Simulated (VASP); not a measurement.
Consider the following.

```
CELL_PARAMETERS angstrom
     -2.14826     2.14826     2.14826
      2.14826    -2.14826     2.14826
      2.14826     2.14826    -2.14826
ATOMIC_POSITIONS crystal
  Eu 0.00000 0.00000 0.00000
```

All values below come from PBEsol GGA, VASP's PBE PAW potentials (set 64) (plane waves; VASP). Numerical set-up: 520 eV cut-off, 12×12×12 Γ-centred mesh, first-order Methfessel-Paxton smearing of 0.10 eV, potentials Eu_2.

The 4f electrons are frozen in the core of the lanthanide potential, so the 4f levels and their magnetism are missing from this metal.

### Question
The job: Eu (bcc), 1 atom, PBEsol, static run, 520 eV, 12×12×12 Γ-centred mesh. Roughly how much core time does it take on a busy server core?

### Answer
About 9 core-seconds (one run on a shared machine, a rough figure). It had 72 irreducible k-points, 8 bands, up to 1088 plane waves and 11 electronic steps.

The solid is elemental Eu in the bcc structure. It was relaxed first, which changed the volume by -17 %.
